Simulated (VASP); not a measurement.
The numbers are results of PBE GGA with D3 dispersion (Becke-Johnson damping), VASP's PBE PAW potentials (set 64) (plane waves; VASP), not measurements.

VASP input:

File KPOINTS:
```
Automatic mesh
0
Gamma
4 4 1
0 0 0
```

**POSCAR**
```
WS2 on Sb
52.634020
  0.1583408792   0.0000000000   0.0000000000
 -0.0791704301   0.1371272230   0.0000000000
  0.0000000000   0.0000000000   0.5000000000
Sb W S
16 7 14
Cart
 -0.0791704301   0.1371272230   0.1366577426
  0.0003678077   0.0448670998   0.1682375189
  0.0402015554   0.0217326855   0.2133025099
 -0.0791704301   0.1371272230   0.2435717605
  0.1187953318   0.0681459731   0.1385713095
 -0.0404981272   0.1143751450   0.1682375189
 -0.0000000728   0.0914181944   0.2074770424
 -0.0379853340   0.0711656158   0.2413715752
  0.0787889202   0.0001744660   0.1385713095
  0.0791705219   0.0457090286   0.1693337944
  0.1194189669   0.0239493611   0.2133025099
  0.0014534707   0.1344406834   0.2413715752
  0.0399270762   0.0688067840   0.1385713095
  0.0401305760   0.1150120642   0.1682375189
  0.0778905684   0.0914453135   0.2133025099
  0.0365318823   0.0686481469   0.2413715752
  0.0339136341   0.0065044405   0.3292111008
  0.0227540525   0.0653761364   0.3292558116
  0.0111760289   0.1241447383   0.3292558116
  0.0791705219   0.0457090286   0.3299380824
  0.0678466408   0.1045049347   0.3292111008
  0.1357510534   0.0261178478   0.3292111008
 -0.0339300624   0.0847335713   0.3292558116
  0.0113098827   0.0326159894   0.3591749670
  0.0113593556   0.0327653966   0.2992535929
 -0.0000000728   0.0914181944   0.3591923998
 -0.0000000728   0.0914181944   0.2991365134
  0.0677912138   0.0128577376   0.3595550941
  0.0678890740   0.0134369749   0.2997335749
  0.0564099656   0.0719894420   0.3595550941
  0.0568626697   0.0716150740   0.2997335749
  0.0452692328   0.1306138721   0.3591749670
  0.0451151060   0.1305820133   0.2992535929
  0.1133101488   0.0522800434   0.3595550941
  0.1127595846   0.0520751741   0.2997335749
 -0.0565790966   0.1110245846   0.3591749670
 -0.0564744426   0.1109070362   0.2992535929
```

**INCAR**
```
# general
SYSTEM =WS2 on Sb
PREC   =Normal
ENCUT  =350
LREAL  =Auto
LASPH  =.TRUE.
SYMPREC=1E-4

# electronic loop
EDIFF  =1E-6
NELM   =100
NELMIN =4
ALGO   =Normal
LMAXMIX=6

# smearing
ISMEAR =1
SIGMA  =0.1

# functional
GGA    =PE
IVDW   =12

# output
LWAVE  =.FALSE.
LCHARG =.FALSE.
LORBIT =11
LVHAR  =.TRUE.

# other
LDIPOL =.TRUE.
IDIPOL =3
DIPOL  =0.5 0.5 0.5
```

POTCAR, in this order: Sb W S (PBE.64 set). Program: vasp_std. Read from the step before: WAVECAR.

Output of the run:

OSZICAR:
```
       N       E                     dE             d eps       ncg     rms          rms(c)
DAV:   1    -0.230341684679E+03   -0.23034E+03   -0.22465E-04  1552   0.557E-02    0.261E-02
DAV:   2    -0.230341707662E+03   -0.22983E-04   -0.84201E-04  1576   0.102E-01    0.302E-02
DAV:   3    -0.230341627737E+03    0.79925E-04   -0.25725E-04  1480   0.521E-02    0.664E-03
DAV:   4    -0.230341628580E+03   -0.84367E-06   -0.97056E-06  1152   0.725E-03
   1 F= -.24435613E+03 E0= -.24435624E+03  d E =0.305805E-03
```

### OUTCAR
```
------------------------ aborting loop because EDIFF is reached ----------------------------------------
 Edisp (eV)  -14.01451
  FORCE on cell =-STRESS in cart. coord.  units (eV):
  Direction    XX          YY          ZZ          XY          YZ          ZX
  --------------------------------------------------------------------------------------
  Total       3.05075     3.05075     2.01617     0.00000     0.00000     0.00000
  in kB       3.08767     3.08767     2.04057     0.00000     0.00000     0.00000
  external pressure =        2.74 kB  Pullay stress =        0.00 kB
  volume of cell :     1583.02
      direct lattice vectors                 reciprocal lattice vectors
     8.334117000  0.000000000  0.000000000     0.119988716  0.069275510  0.000000000
    -4.167058000  7.217557000  0.000000000     0.000000000  0.138551036  0.000000000
     0.000000000  0.000000000 26.317010000     0.000000000  0.000000000  0.037998238
 POSITION                                       TOTAL-FORCE (eV/Angst)
 -----------------------------------------------------------------------------------
      0.00000      0.00000      7.19285         0.000000      0.000000      0.012800
      0.01936      2.36154      8.85502         0.024909      0.008303     -0.043139
      2.11597      1.14388     11.22697        -0.032863      0.018469     -0.048739
      0.00000      0.00000     12.82016         0.000000      0.000000     -0.067542
      6.25268      3.58680      7.29357         0.000318     -0.024410     -0.009294
     -2.13158      6.02002      8.85502        -0.005264     -0.025723     -0.043139
     -0.00000      4.81171     10.92035         0.000000      0.000000      0.041498
     -1.99932      3.74573     12.70436        -0.040174     -0.030739     -0.014796
      4.14698      0.00918      7.29357        -0.021299      0.011929     -0.009294
      4.16706      2.40585      8.91272         0.000000      0.000000      0.009117
      6.28550      1.26055     11.22697         0.000437     -0.037694     -0.048739
      0.07650      7.07615     12.70436        -0.006533      0.050161     -0.014796
      2.10152      3.62158      7.29357         0.020980      0.012480     -0.009294
      2.11223      6.05355      8.85502        -0.019645      0.017421     -0.043139
      4.09969      4.81313     11.22697         0.032426      0.019225     -0.048739
      1.92282      3.61323     12.70436         0.046708     -0.019423     -0.014796
      1.78501      0.34235     17.32770        -0.003522      0.042968      0.130150
      1.19764      3.44101     17.33006        -0.112534     -0.048607      0.113011
      0.58824      6.53424     17.33006         0.098362     -0.073154      0.113011
      4.16706      2.40585     17.36597         0.000000      0.000000      0.082135
      3.57104      5.50051     17.32770         0.038972     -0.018434      0.130150
      7.14512      1.37469     17.32770        -0.035450     -0.024534      0.130150
     -1.78588      4.45987     17.33006         0.014172      0.121761      0.113011
      0.59528      1.71671     18.90482         0.026486      0.036606     -0.021844
      0.59789      1.72457     15.75092         0.028755      0.024053     -0.032744
     -0.00000      4.81171     18.90574         0.000000      0.000000     -0.028993
     -0.00000      4.81171     15.74476         0.000000      0.000000     -0.030068
      3.56812      0.67675     18.92483        -0.060156      0.002281     -0.043070
      3.57327      0.70724     15.77618        -0.065810      0.003948     -0.035849
      2.96908      3.78909     18.92483         0.032054      0.050956     -0.043070
      2.99291      3.76939     15.77618         0.036324      0.055019     -0.035849
      2.38270      6.87473     18.90482        -0.044944      0.004634     -0.021844
      2.37459      6.87306     15.75092        -0.035208      0.012876     -0.032744
      5.96397      2.75171     18.92483         0.028102     -0.053237     -0.043070
      5.93499      2.74093     15.77618         0.029486     -0.058967     -0.035849
     -2.97799      5.84367     18.90482         0.018459     -0.041240     -0.021844
     -2.97248      5.83748     15.75092         0.006453     -0.036929     -0.032744
 -----------------------------------------------------------------------------------
    total drift:                                0.004518     -0.002363      0.082998
  FREE ENERGIE OF THE ION-ELECTRON SYSTEM (eV)
  ---------------------------------------------------
  free  energy   TOTEN  =      -244.3561338675 eV

  energy  without entropy=     -244.3564396720  energy(sigma->0) =     -244.35623580

 total charge

# of ion       s       p       d       tot
------------------------------------------
    1        1.215   1.170   0.025   2.410
    2        1.207   1.161   0.041   2.409
    3        1.208   1.160   0.039   2.408
    4        1.224   1.159   0.028   2.411
    5        1.214   1.168   0.025   2.406
    6        1.207   1.161   0.041   2.409
    7        1.204   1.174   0.046   2.424
    8        1.224   1.161   0.028   2.412
    9        1.214   1.168   0.025   2.406
   10        1.207   1.158   0.039   2.405
   11        1.208   1.160   0.039   2.408
   12        1.224   1.161   0.028   2.412
   13        1.214   1.168   0.025   2.406
   14        1.207   1.161   0.041   2.409
   15        1.208   1.160   0.039   2.408
   16        1.224   1.161   0.028   2.412
   17        0.568   0.719   4.282   5.569
   18        0.567   0.718   4.282   5.568
   19        0.567   0.718   4.282   5.568
   20        0.571   0.724   4.296   5.591
   21        0.568   0.719   4.282   5.569
   22        0.568   0.719   4.282   5.569
   23        0.567   0.718   4.282   5.568
   24        1.360   2.361   0.000   3.720
   25        1.361   2.361   0.000   3.722
   26        1.360   2.361   0.000   3.721
   27        1.361   2.356   0.000   3.717
   28        1.360   2.359   0.000   3.719
   29        1.363   2.368   0.000   3.731
   30        1.360   2.359   0.000   3.719
   31        1.363   2.368   0.000   3.731
   32        1.360   2.361   0.000   3.720
   33        1.361   2.361   0.000   3.722
   34        1.360   2.359   0.000   3.719
   35        1.363   2.368   0.000   3.731
   36        1.360   2.361   0.000   3.720
   37        1.361   2.361   0.000   3.722
--------------------------------------------------
tot         42.436  56.711  30.522 129.669
```
(Selected blocks of OUTCAR.)

**OUTCAR**
```
 val. band max:        2.1142363064   @ k =   0.0000   0.0000   0.0000

 cond. band min:       2.2079070227   @ k =   0.2500   0.0000   0.0000


 Fermi energy:         2.1397519306

 k-point     1 :       0.0000    0.0000    0.0000
  band No.  band energies     occupation
      1     -14.3601      2.00000
      2     -12.8106      2.00000
      3     -12.5708      2.00000
      4     -12.5707      2.00000
      5     -12.5678      2.00000
      6     -12.5426      2.00000
      7     -12.5426      2.00000
      8     -12.5209      2.00000
      9     -12.0556      2.00000
     10     -12.0555      2.00000
     11     -12.0457      2.00000
     12     -12.0386      2.00000
     13     -12.0385      2.00000
     14     -12.0219      2.00000
     15     -10.5095      2.00000
     16      -9.7059      2.00000
     17      -8.4051      2.00000
     18      -8.2873      2.00000
     19      -8.2873      2.00000
     20      -8.2264      2.00000
     21      -8.2264      2.00000
     22      -8.2176      2.00000
     23      -7.0663      2.00000
     24      -7.0342      2.00000
     25      -7.0342      2.00000
     26      -6.3506      2.00000
     27      -6.2937      2.00000
     28      -6.2937      2.00000
     29      -6.1733      2.00000
     30      -5.8172      2.00000
     31      -5.3431      2.00000
     32      -5.3379      2.00000
     33      -5.3379      2.00000
     34      -5.3215      2.00000
     35      -5.3171      2.00000
     36      -5.3171      2.00000
     37      -4.4014      2.00000
     38      -4.4014      2.00000
     39      -4.3912      2.00000
     40      -4.3800      2.00000
     41      -4.3754      2.00000
     42      -4.3754      2.00000
     43      -3.9947      2.00000
     44      -3.9946      2.00000
     45      -3.9934      2.00000
     46      -3.9415      2.00000
     47      -3.9388      2.00000
     48      -3.9388      2.00000
     49      -3.9287      2.00000
     50      -3.1611      2.00000
     51      -3.1611      2.00000
...
```

This is a static run: its electronic loop converged, but the atoms were held fixed and forces of up to about 0.17 eV/Å remain. The band edges are those found on the 4 × 4 × 1 mesh, and the small gap between them may close on a denser one.  Unless said otherwise, spin-orbit coupling is left out, though it shifts the bands of the heavy elements here.

The cell is a stack of two materials on one in-plane lattice, a WS2 monolayer on a thin Sb film that is compressed in plane to fit it.
